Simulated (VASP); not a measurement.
# CoPbS3 (Pm-3m) in VASP: single point with PBEsol

Aim: the single point of CoPbS3 with PBEsol.

Everything below comes from runs of VASP 6.6.1. Logs are shortened: lines on timing, memory, paths and dates and some standing lists are left out, and cuts for length are marked.

### Step 1. The cell of the first run

The structure is cubic, space group Pm-3m (No. 221). The conventional cell has a = 4.491 Å, b = 4.491 Å, c = 4.491 Å, α = 90.00°, β = 90.00°, γ = 90.00°. Within 4.2 Å of Pb (site symmetry m-3m) lie 12 S at 3.18 Å and 8 Co at 3.89 Å. Within 3.0 Å of Co (site symmetry m-3m) lie 6 S at 2.25 Å. S (site symmetry 4/mmm) has 2 Co at 2.25 Å within 3.0 Å.

### Step 2. Single point, PBEsol

The input, INCAR:

```
SYSTEM = CoPbS3
ALGO = Normal
EDIFF = 1E-7
ENCUT = 520
GGA = PS
ISIF = 2
ISMEAR = 0
LASPH = .True.
LCHARG = .False.
LREAL = .False.
LWAVE = .False.
NBANDS = 28
NELM = 60
PREC = Accurate
SIGMA = 0.08
```

The input, KPOINTS:

```
k-points
0
Gamma
  6 6 6
  0 0 0
```

The input, POSCAR:

```
CoPbS3
1.0
    0.0000000000     -4.4905297900      0.0000000000
    0.0000000000      0.0000000000      4.4905297900
   -4.4905297900      0.0000000000      0.0000000000
Pb Co S
1 1 3
Direct
    0.0000000000      0.0000000000      0.0000000000
    0.5000000000      0.5000000000      0.5000000000
    0.5000000000      0.5000000000      0.0000000000
    0.5000000000      0.0000000000      0.5000000000
    0.0000000000      0.5000000000      0.5000000000
```

Potentials or basis: VASP PAW PBE potentials, release 64 (Pb_d, Co, S).

Command:

```console
$ cat potpaw_PBE.64/Pb_d/POTCAR potpaw_PBE.64/Co/POTCAR potpaw_PBE.64/S/POTCAR > POTCAR
$ mpirun -np 1 vasp_std > vasp.out
```

OUTCAR:

```text
SYSTEM = CoPbS3
   EDIFF = 1E-7
   ENCUT = 520
   GGA = PS
   ISIF = 2
   ISMEAR = 0
   LASPH = .True.
   LREAL = .False.
   NELM = 60
   PREC = Accurate

 ion  position               nearest neighbor table
   1  0.000  0.000  0.000-   3 3.18   4 3.18   5 3.18   4 3.18   5 3.18   3 3.18   5 3.18   5 3.18
                             3 3.18   4 3.18   4 3.18   3 3.18
   2  0.500  0.500  0.500-   3 2.25   4 2.25   5 2.25   3 2.25   4 2.25   5 2.25
   3  0.500  0.500  0.000-   2 2.25   2 2.25   1 3.18   1 3.18   1 3.18   1 3.18
   4  0.500  0.000  0.500-   2 2.25   2 2.25   1 3.18   1 3.18   1 3.18   1 3.18
   5  0.000  0.500  0.500-   2 2.25   2 2.25   1 3.18   1 3.18   1 3.18   1 3.18

  LATTYP: Found a simple cubic cell.
 ALAT       =     4.4905297900

  Lattice vectors:

 A1 = (   0.0000000000,  -4.4905297900,   0.0000000000)
 A2 = (   0.0000000000,   0.0000000000,   4.4905297900)
 A3 = (  -4.4905297900,   0.0000000000,   0.0000000000)

Analysis of symmetry for initial positions (statically):
=====================================================================
 Subroutine PRICEL returns:
 Original cell was already a primitive cell.

 Routine SETGRP: Setting up the symmetry group for a
 simple cubic supercell.

 Subroutine GETGRP returns: Found 48 space group operations
 (whereof 48 operations were pure point group operations)
 out of a pool of 48 trial point group operations.

The static configuration has the point symmetry O_h .

Analysis of symmetry for dynamics (positions and initial velocities):
=====================================================================
 Subroutine PRICEL returns:
 Original cell was already a primitive cell.

 Routine SETGRP: Setting up the symmetry group for a
 simple cubic supercell.

 Subroutine GETGRP returns: Found 48 space group operations
 (whereof 48 operations were pure point group operations)
 out of a pool of 48 trial point group operations.

The dynamic configuration has the point symmetry O_h .

 Subroutine INISYM returns: Found 48 space group operations
 (whereof 48 operations are pure point group operations),
 and found     1 'primitive' translations

----------------------------------------------------------------------------------------

                                     Primitive cell

  volume of cell :      90.5509

  direct lattice vectors                    reciprocal lattice vectors
     0.000000000 -4.490529790  0.000000000     0.000000000 -0.222690873  0.000000000
     0.000000000  0.000000000  4.490529790     0.000000000  0.000000000  0.222690873
    -4.490529790  0.000000000  0.000000000    -0.222690873  0.000000000  0.000000000

  length of vectors
     4.490529790  4.490529790  4.490529790     0.222690873  0.222690873  0.222690873

  position of ions in fractional coordinates (direct lattice)
     0.000000000  0.000000000  0.000000000
     0.500000000  0.500000000  0.500000000
     0.500000000  0.500000000  0.000000000
     0.500000000  0.000000000  0.500000000
     0.000000000  0.500000000  0.500000000

  ion indices of the primitive-cell ions
   primitive index   ion index
                 1           1
                 2           2
                 3           3
                 4           4
                 5           5

----------------------------------------------------------------------------------------

 KPOINTS: k-points

Automatic generation of k-mesh.
 Grid dimensions read from file:
 generate k-points for:    6    6    6

 Generating k-lattice:

  Cartesian coordinates                     Fractional coordinates (reciprocal lattice)
     0.000000000 -0.037115146  0.000000000     0.166666667  0.000000000  0.000000000
     0.000000000  0.000000000  0.037115146     0.000000000  0.166666667  0.000000000
    -0.037115146  0.000000000  0.000000000     0.000000000  0.000000000  0.166666667

  Length of vectors
     0.037115146  0.037115146  0.037115146

  Shift w.r.t. Gamma in fractional coordinates (k-lattice)
     0.000000000  0.000000000  0.000000000

 Subroutine IBZKPT returns following result:
 ===========================================

 Found     20 irreducible k-points:

 Following reciprocal coordinates:
            Coordinates               Weight
  0.000000  0.000000  0.000000      1.000000
  0.166667  0.000000  0.000000      6.000000
  0.333333  0.000000  0.000000      6.000000
  0.500000  0.000000  0.000000      3.000000
  0.166667  0.166667  0.000000     12.000000
  0.333333  0.166667  0.000000     24.000000
[... 12 lines left out ...]
  0.500000  0.500000  0.333333      6.000000
  0.500000  0.500000  0.500000      1.000000
   k-points           NKPTS =     20   k-points in BZ     NKDIM =     20   number of bands    NBANDS=     28
   number of dos      NEDOS =    301   number of ions     NIONS =      5
   total plane-waves  NPLWV =  46656
   dimension x,y,z NGX =    36 NGY =   36 NGZ =   36
   dimension x,y,z NGXF=    72 NGYF=   72 NGZF=   72
   ions per type =               1   1   3
   NGX,Y,Z   is equivalent  to a cutoff of  13.33, 13.33, 13.33 a.u.
   NGXF,Y,Z  is equivalent  to a cutoff of  26.66, 26.66, 26.66 a.u.
 SYSTEM =  CoPbS3
   PREC   = accura    normal or accurate (medium, high low for compatibility)
   ISTART =      0    job   : 0-new  1-cont  2-samecut
   ICHARG =      2    charge: 1-file 2-atom 10-const
   ISPIN  =      1    spin polarized calculation?
   LNONCOLLINEAR =      F non collinear calculations
   LSORBIT =      F    spin-orbit coupling
   LASPH  =      T    aspherical Exc in radial PAW
   ENCUT  =  520.0 eV  38.22 Ry    6.18 a.u.   8.35  8.35  8.35*2*pi/ulx,y,z
   NELM   =     60;   NELMIN=  2; NELMDL= -5     # of ELM steps
   EDIFF  = 0.1E-06   stopping-criterion for ELM
   LREAL  =      F    real-space projection
   EDIFFG = 0.1E-05   stopping-criterion for IOM
   NSW    =      0    number of steps for IOM
   IBRION =     -1    ionic relax: 0-MD 1-quasi-New 2-CG
   NFREE  =      0    steps in history (QN), initial steepest desc. (CG)
   ISIF   =      2    stress and relaxation
   ISYM   =      2    0-nonsym 1-usesym 2-fastsym
   POTIM  = 0.5000    time-step for ionic-motion
   TEBEG  =    0.0;   TEEND  =   0.0 temperature during run
   PSTRESS=    0.0 pullay stress
   NELECT =      41.0000    total number of electrons
   NUPDOWN=      -1.0000    fix difference up-down
   EMIN   =  10.00;   EMAX   =-10.00  energy-range for DOS
   EFERMI =   0.00;   METHOD = LEGACY
   ISMEAR =     0;   SIGMA  =   0.08  broadening in eV -4-tet -1-fermi 0-gaus
   EFERMI_NEDOS =   21; number of points for ismear=-14 and -15
   IALGO  =     38    algorithm
   IMIX   =      4    mixing-type and parameters
     AMIX     =   0.40;   BMIX     =  1.00
     AMIX_MAG =   1.60;   BMIX_MAG =  1.00
  volume/ion in A,a.u.               =      18.11       122.21
  Fermi-wavevector in a.u.,A,eV,Ry     =   1.257106  2.375586 21.501495  1.580315
  Thomas-Fermi vector in A             =   2.390781
   LORBIT       =      0    0 simple, 1 ext, 2 COOP (PROOUT), +10 PAW based schemes
   GGA     = PS    functional components
   LHFCALC =     F    Hartree Fock is set to
   AEXX    =    0.0000 exact exchange contribution
   IVDW    =     0    specifies the selected vdW correction
   LEPSILON=     F    determine dielectric tensor
   LRPA    =     F    only Hartree local field effects (RPA)
 non-spin polarized calculation
 Gauss-broadening in eV      SIGMA  =   0.08
  energy-cutoff  :      520.00
  volume of cell :       90.55
 maximum number of plane-waves:      2469
 NGX is ok and might be reduce to    36
   NGX = 17   NGY = 17   NGZ = 17

 number of electron      40.9999996 magnetization

 Free energy of the ion-electron system (eV)
  ---------------------------------------------------
  ext. energy  EPLUGINS =         0.00000000
  ---------------------------------------------------
  free energy    TOTEN  =       -25.02708828 eV

  energy without entropy =      -25.00165089  energy(sigma->0) =      -25.01436958

 E-fermi :   6.7968     XC(G=0): -11.0315

 val. band max:        6.7840886533   @ k =   0.5000   0.3333   0.0000
 cond. band min:       6.7980108065   @ k =   0.3333   0.1667   0.1667
 fundamental gap:      0.0139221532
 Fermi energy:         6.7968486647

 k-point     1 :       0.0000    0.0000    0.0000
  band No.  band energies     occupation
      1      -9.6651      2.00000
      2      -9.6651      2.00000
      3      -9.6265      2.00000
      4      -9.6265      2.00000
      5      -9.6265      2.00000
      6      -7.7467      2.00000
[... 20 lines left out ...]
     27      12.3476      0.00000
     28      12.4911      0.00000

 k-point     2 :       0.1667    0.0000    0.0000
  band No.  band energies     occupation
      1      -9.6616      2.00000
      2      -9.6577      2.00000
      3      -9.6300      2.00000
      4      -9.6300      2.00000
      5      -9.6263      2.00000
      6      -7.5956      2.00000
[... 20 lines left out ...]
     27      12.0317      0.00000
     28      13.0983      0.00000

 k-point     3 :       0.3333    0.0000    0.0000
  band No.  band energies     occupation
      1      -9.6546      2.00000
      2      -9.6430      2.00000
      3      -9.6371      2.00000
      4      -9.6371      2.00000
      5      -9.6257      2.00000
      6      -7.1807      2.00000
[... 20 lines left out ...]
     27      13.3359      0.00000
     28      14.5948      0.00000

 k-point     4 :       0.5000    0.0000    0.0000
  band No.  band energies     occupation
      1      -9.6510      2.00000
      2      -9.6406      2.00000
      3      -9.6406      2.00000
      4      -9.6358      2.00000
      5      -9.6255      2.00000
      6      -6.8042      2.00000
[... 454 lines left out ...]
     27      14.2563      0.00000
     28      14.5836      0.00000

 k-point    19 :       0.5000    0.5000    0.3333
  band No.  band energies     occupation
      1      -9.6847      2.00000
      2      -9.6721      2.00000
      3      -9.6721      2.00000
      4      -9.6148      2.00000
      5      -9.6077      2.00000
      6      -5.4539      2.00000
[... 20 lines left out ...]
     27      14.1333      0.00000
     28      14.1365      0.00000

 k-point    20 :       0.5000    0.5000    0.5000
  band No.  band energies     occupation
      1      -9.6828      2.00000
      2      -9.6828      2.00000
      3      -9.6828      2.00000
      4      -9.6073      2.00000
      5      -9.6073      2.00000
      6      -5.3294      2.00000
[... 20 lines left out ...]
     27      13.7375      0.00000
     28      13.7375      0.00000

------------------------ aborting loop because EDIFF is reached ----------------------------------------

  FORCE on cell =-STRESS in cart. coord.  units (eV):
  Direction    XX          YY          ZZ          XY          YZ          ZX
  --------------------------------------------------------------------------------------
  -------------------------------------------------------------------------------------
  Total       -0.1501226     -0.1501226     -0.1501226     -0.0000000     -0.0000000     -0.0000000
  in kB       -2.6562198     -2.6562198     -2.6562198     -0.0000000     -0.0000000     -0.0000000
  external PRESSURE =      -2.6562198 kB  Pullay stress =       0.0000000 kB

 VOLUME and BASIS-vectors are now :
 -----------------------------------------------------------------------------
  energy-cutoff  :      520.00
  volume of cell :       90.55
      direct lattice vectors                 reciprocal lattice vectors
     0.000000000 -4.490529790  0.000000000     0.000000000 -0.222690873  0.000000000
     0.000000000  0.000000000  4.490529790     0.000000000  0.000000000  0.222690873
    -4.490529790  0.000000000  0.000000000    -0.222690873  0.000000000  0.000000000

 POSITION                                       TOTAL-FORCE (eV/Angst)
 -----------------------------------------------------------------------------------
      0.00000      0.00000      0.00000         0.000000      0.000000      0.000000
     -2.24526     -2.24526      2.24526         0.000000      0.000000      0.000000
      0.00000     -2.24526      2.24526         0.000000      0.000000      0.000000
     -2.24526     -2.24526      0.00000         0.000000      0.000000      0.000000
     -2.24526      0.00000      2.24526         0.000000      0.000000      0.000000
 -----------------------------------------------------------------------------------
    total drift:                               -0.000000     -0.000000      0.000000

  FREE ENERGIE OF THE ION-ELECTRON SYSTEM (eV)
  ---------------------------------------------------
  free  energy   TOTEN  =       -25.0270882754 eV

  energy  without entropy=      -25.0016508940  energy(sigma->0) =      -25.01436958
```

It took 39 s on 1 thread of AMD EPYC 9R45 (Zen 5), shared host; peak memory 0.2 GiB.

Results:

```yaml
Free_energy: -25.0271 eV
Pressure: -0.3 GPa
Band_gap_on_the_k_mesh: zero (an odd number of electrons rules out a gap without spin polarisation)
```

Caveat: the PAW data sets were made with another functional, which shifts forces and pressure a little; spin-orbit coupling is left out, which moves the levels of the heavy elements; the run has no spin polarisation. With open d or f shells a metallic result of PBEsol can be an artefact of self-interaction; +U or a hybrid may open a gap.
